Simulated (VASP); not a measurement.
```xyz
2
Lattice="1.3554 -2.3352 0.0000 1.3554 2.3352 0.0000 0.0000 0.0000 4.8150" Properties=species:S:1:pos:R:3 pbc="T T T"
Zn     1.3554     0.7784     1.2038
Zn     1.4470    -0.7784     3.6113
```

The base run (VASP): PBE GGA, plane waves, VASP's PBE PAW potentials (set 64). Numerical set-up: 400 eV cut-off, 14×14×7 Γ-centred mesh, first-order Methfessel-Paxton smearing of 0.10 eV, potentials Zn.

One setting is varied; ΔE counts from the most expensive setting. The base run took about 40 core-seconds. Costs are core time on shared hosts, one run each; read them as rough ratios.

Pressures at a finite cut-off, here 400 eV, hold a Pulay part, which wasn't tested here.

```csv
setting,cost over the base run,electronic steps,ΔE (meV/atom),pressure (GPa)
KPOINTS 10×10×5 Γ-centred mesh,about 1/2,11,-3.2,-1.29
KPOINTS 12×12×6 Γ-centred mesh,within a factor of 2,11,16.2,-1.29
KPOINTS 13×13×6 Γ-centred mesh,within a factor of 2,11,-5.6,-1.31
base run,reference,11,-1.1,-1.35
KPOINTS 15×15×8 Γ-centred mesh,within a factor of 2,11,4.9,-1.20
KPOINTS 17×17×8 Γ-centred mesh,within a factor of 2,11,0.9,-1.40
KPOINTS 19×19×10 Γ-centred mesh,about 3 times,11,-2.1,-1.21
KPOINTS 20×20×10 Γ-centred mesh,about 3 times,11,0.0,-1.39
```

Left out are runs that failed, have no time on record or changed the cell.

The compound is Zn in the hcp structure. The cell was not relaxed at this level, it is distorted from the ideal structure.
